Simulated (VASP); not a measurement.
# Sc2CrC3 (P4/mmm) in VASP: single point with PBE

Aim: the single point of Sc2CrC3 with PBE.

Program: VASP 6.6.1. These are calculated values, not measurements. Logs are shortened: lines on timing, memory, paths and dates and some standing lists are left out, and cuts for length are marked.

### Step 1. The cell of the first run

The structure is tetragonal, space group P4/mmm (No. 123). Conventional cell: a = 4.283 Å, b = 4.283 Å, c = 4.772 Å, α = 90.00°, β = 90.00°, γ = 90.00°. Within 3.3 Å of Sc (site symmetry 4/mmm) lie 10 C at 2.39 to 3.21 Å and 4 Cr at 3.03 Å. Within 2.8 Å of Sc (site symmetry 4/mmm) lie 4 C at 2.14 Å and 2 Cr at 2.39 Å. Within 3.3 Å of Cr (site symmetry 4/mmm) lie 6 Sc at 2.39 to 3.03 Å and 8 C at 3.21 Å. Within 2.8 Å of C (site symmetry mmm) lie 2 Sc at 2.14 Å and 2 C at 2.14 Å. C (site symmetry 4/mmm) has 4 C at 2.14 Å and 2 Sc at 2.39 Å within 2.8 Å.

The cell was generated, and may not be a known phase.

### Step 2. Single point, PBE, collinear spin

The input, INCAR:

```
SYSTEM = Sc2CrC3
ALGO = Normal
EDIFF = 1E-6
ENCUT = 600
GGA = PE
GGA_COMPAT = .FALSE.
ISIF = 2
ISMEAR = 0
ISPIN = 2
KPAR = 4
LASPH = .TRUE.
LCHARG = .FALSE.
LMAXMIX = 4
LORBIT = 11
LREAL = .FALSE.
LWAVE = .FALSE.
MAGMOM = 0 0 3.81 -0.19 -0.19 0
NBANDS = 36
NELM = 200
PREC = Accurate
SIGMA = 0.1
```

The input, KPOINTS:

```
k-points
0
G
  10 10 8
  0 0 0
```

The input, POSCAR:

```
Sc2CrC3
1.0
    4.2830389414      0.0000000000      0.0000000000
    0.0000000000      4.2830389414      0.0000000000
    0.0000000000      0.0000000000      4.7722561853
Sc Cr C
2 1 3
Direct
    0.0000000000      0.0000000000      0.5000000000
    0.5000000000      0.5000000000      0.0000000000
    0.5000000000      0.5000000000      0.5000000000
    0.5000000000      0.0000000000      0.0000000000
    0.0000000000      0.5000000000      0.0000000000
    0.0000000000      0.0000000000      0.0000000000
```

Potentials or basis: VASP PAW PBE potentials, release 64 (Sc_sv, Cr_pv, C).

On the command line:

```sh
> cat potpaw_PBE.64/Sc_sv/POTCAR potpaw_PBE.64/Cr_pv/POTCAR potpaw_PBE.64/C/POTCAR > POTCAR
> mpirun -np 4 vasp_std > vasp.out
```

OUTCAR:

```text
SYSTEM = Sc2CrC3
   EDIFF = 1E-6
   ENCUT = 600
   GGA = PE
   ISIF = 2
   ISMEAR = 0
   ISPIN = 2
   LASPH = .TRUE.
   LORBIT = 11
   LREAL = .FALSE.
   NELM = 200
   PREC = Accurate

 ion  position               nearest neighbor table
   1  0.000  0.000  0.500-   6 2.39   6 2.39   3 3.03   3 3.03   3 3.03   3 3.03
   2  0.500  0.500  0.000-   4 2.14   5 2.14   4 2.14   5 2.14   3 2.39   3 2.39
   3  0.500  0.500  0.500-   2 2.39   2 2.39   1 3.03   1 3.03   1 3.03   1 3.03
   4  0.500  0.000  0.000-   2 2.14   2 2.14
   5  0.000  0.500  0.000-   2 2.14   2 2.14
   6  0.000  0.000  0.000-   1 2.39   1 2.39

  LATTYP: Found a simple tetragonal cell.
 ALAT       =     4.2830389414
 C/A-ratio  =     1.1142219930

  Lattice vectors:

 A1 = (   4.2830389414,   0.0000000000,   0.0000000000)
 A2 = (   0.0000000000,   4.2830389414,   0.0000000000)
 A3 = (   0.0000000000,   0.0000000000,   4.7722561853)

Analysis of symmetry for initial positions (statically):
=====================================================================
 Subroutine PRICEL returns:
 Original cell was already a primitive cell.

 Routine SETGRP: Setting up the symmetry group for a
 simple tetragonal supercell.

 Subroutine GETGRP returns: Found 16 space group operations
 (whereof 16 operations were pure point group operations)
 out of a pool of 16 trial point group operations.

The static configuration has the point symmetry D_4h.

Analysis of symmetry for dynamics (positions and initial velocities):
=====================================================================
 Subroutine PRICEL returns:
 Original cell was already a primitive cell.

 Routine SETGRP: Setting up the symmetry group for a
 simple tetragonal supercell.

 Subroutine GETGRP returns: Found 16 space group operations
 (whereof 16 operations were pure point group operations)
 out of a pool of 16 trial point group operations.

The dynamic configuration has the point symmetry D_4h.

Analysis of structural, dynamic, and magnetic symmetry:
=====================================================================
 Subroutine PRICEL returns:
 Original cell was already a primitive cell.

 Routine SETGRP: Setting up the symmetry group for a
 simple tetragonal supercell.

 Subroutine GETGRP returns: Found 16 space group operations
 (whereof 16 operations were pure point group operations)
 out of a pool of 16 trial point group operations.

The overall configuration has the point symmetry D_4h.

 Subroutine INISYM returns: Found 16 space group operations
 (whereof 16 operations are pure point group operations),
[... 140 lines left out ...]
 NGX is ok and might be reduce to    36
   NGX = 17   NGY = 17   NGZ = 19

 number of electron      45.9999992 magnetization       4.0827747

 Free energy of the ion-electron system (eV)
  ---------------------------------------------------
  ext. energy  EPLUGINS =         0.00000000
  ---------------------------------------------------
  free energy    TOTEN  =       -38.61934526 eV

  energy without entropy =      -38.59515735  energy(sigma->0) =      -38.60725130

 E-fermi :   4.8014     XC(G=0): -10.7391

 val. band max:        4.8010401187   @ k =   0.3000   0.1000   0.0000
 cond. band min:       4.8020294232   @ k =   0.1000   0.1000   0.1250
 fundamental gap:      0.0009893044
 Fermi energy:         4.8014042391

 spin component 1

 k-point     1 :       0.0000    0.0000    0.0000
  band No.  band energies     occupation
      1     -45.1304      1.00000
      2     -42.9933      1.00000
      3     -39.3917      1.00000
      4     -39.2312      1.00000
      5     -39.2312      1.00000
      6     -23.8397      1.00000
[... 901 lines left out ...]
     34       8.5308      0.00000
     35       8.7725      0.00000

 [... further k-points ...]

 spin component 2

 k-point     1 :       0.0000    0.0000    0.0000
  band No.  band energies     occupation
      1     -45.0369      1.00000
      2     -42.9848      1.00000
      3     -35.8708      1.00000
      4     -35.5483      1.00000
      5     -35.5483      1.00000
      6     -23.7166      1.00000
[... 901 lines left out ...]
     34       9.2625      0.00000
     35       9.4511      0.00000

 [... further k-points ...]

 [bands above 35 left out]

------------------------ aborting loop because EDIFF is reached ----------------------------------------

  FORCE on cell =-STRESS in cart. coord.  units (eV):
  Direction    XX          YY          ZZ          XY          YZ          ZX
  --------------------------------------------------------------------------------------
  -------------------------------------------------------------------------------------
  Total        0.1459236      0.1459236      0.2557582      0.0000000      0.0000000      0.0000000
  in kB        2.6705973      2.6705973      4.6807176      0.0000000      0.0000000      0.0000000
  external PRESSURE =       3.3406374 kB  Pullay stress =       0.0000000 kB

 VOLUME and BASIS-vectors are now :
 -----------------------------------------------------------------------------
  energy-cutoff  :      600.00
  volume of cell :       87.54
      direct lattice vectors                 reciprocal lattice vectors
     4.283038941  0.000000000  0.000000000     0.233479082  0.000000000  0.000000000
     0.000000000  4.283038941  0.000000000     0.000000000  0.233479082  0.000000000
     0.000000000  0.000000000  4.772256185     0.000000000  0.000000000  0.209544492

 POSITION                                       TOTAL-FORCE (eV/Angst)
 -----------------------------------------------------------------------------------
      0.00000      0.00000      2.38613         0.000000      0.000000      0.000000
      2.14152      2.14152      0.00000         0.000000      0.000000      0.000000
      2.14152      2.14152      2.38613         0.000000      0.000000      0.000000
      2.14152      0.00000      0.00000         0.000000      0.000000      0.000000
      0.00000      2.14152      0.00000         0.000000      0.000000      0.000000
      0.00000      0.00000      0.00000         0.000000      0.000000      0.000000
 -----------------------------------------------------------------------------------
    total drift:                                0.000000      0.000000      0.000000

  FREE ENERGIE OF THE ION-ELECTRON SYSTEM (eV)
  ---------------------------------------------------
  free  energy   TOTEN  =       -38.6193452639 eV

  energy  without entropy=      -38.5951573459  energy(sigma->0) =      -38.60725130

 total charge

# of ion       s       p       d       tot
------------------------------------------
    1        2.169   6.095   1.010   9.274
    2        2.297   6.280   1.504  10.080
    3        0.397   6.097   4.234  10.728
    4        0.968   1.213   0.000   2.182
    5        0.968   1.213   0.000   2.182
    6        0.955   1.152   0.000   2.107
--------------------------------------------------
tot          7.754  22.050   6.748  36.552

 magnetization (x)

# of ion       s       p       d       tot
------------------------------------------
    1        0.014   0.020   0.104   0.139
    2        0.013  -0.005   0.028   0.035
    3        0.075   0.045   3.651   3.771
    4       -0.000  -0.120   0.000  -0.121
    5       -0.000  -0.120   0.000  -0.121
    6       -0.005  -0.005   0.000  -0.010
--------------------------------------------------
tot          0.096  -0.186   3.784   3.694
```

It took 8.5 min on 4 MPI ranks of AMD EPYC 7R13 (Zen 3), shared host; peak memory 0.68 GiB.

What came out:

| Property | Result |
| --- | --- |
| Free energy | -38.6193 eV |
| Pressure | 0.3 GPa |
| Net moment | 4.08 μB per cell |
| Site moments | Sc +0.14, +0.04; Cr +3.77; C -0.12, -0.01 (each value once) μB |
| Valence electrons inside the program's atomic spheres | Sc 9.27, 10.08; Cr 10.73; C 2.18, 2.11 (each value once) |

Stress tensor (GPa, compression positive):
```
0.27 0.00 0.00
0.00 0.27 0.00
0.00 0.00 0.47
```
